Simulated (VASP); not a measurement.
B on the Si site in a 216-atom supercell of Si (diamond). The numbers are results of PBE GGA, VASP's PBE PAW potentials (set 64) (plane waves; VASP), not measurements. Settings: PREC = Normal, LREAL = Auto, EDIFF = 1E-5, 400 eV cut-off, 1×1×1 Γ-centred mesh, Gaussian smearing of 0.050 eV, potentials Si B.

The supercell is sampled at Γ alone, which is coarse: total energies, pressure and levels can be off, energies of defects by several tenths of an eV.

The cell is small, and no image-charge or alignment corrections are applied, so charged states are rough. Cells without a magnetic element ran without spin where the electron count is even or the host is a metal, so triplet states are missed.

```
charge q  E(defect, q) − E(host) (eV)
--------  ---------------------------
0                              -0.514
-1                              5.121
```

In the host supercell the valence-band maximum lies at 5.628 eV and the gap is 0.75 eV.

Task: Where do the levels between neighbouring charge states lie, counted from the valence-band maximum?

Result: With ε(q/q−1) = E(q−1) − E(q) − E_VBM: ε(0/-1) = 0.01 eV, at or beyond a band edge, where the carrier sits in the host's band. Further states are not part of this set, so this doesn't settle which are stable.

Runs of the series that failed, ran out of time, didn't relax or are held back are left out.

The neutral cell ran spin-polarised with one unpaired electron; the host and the -1 cell ran without spin.
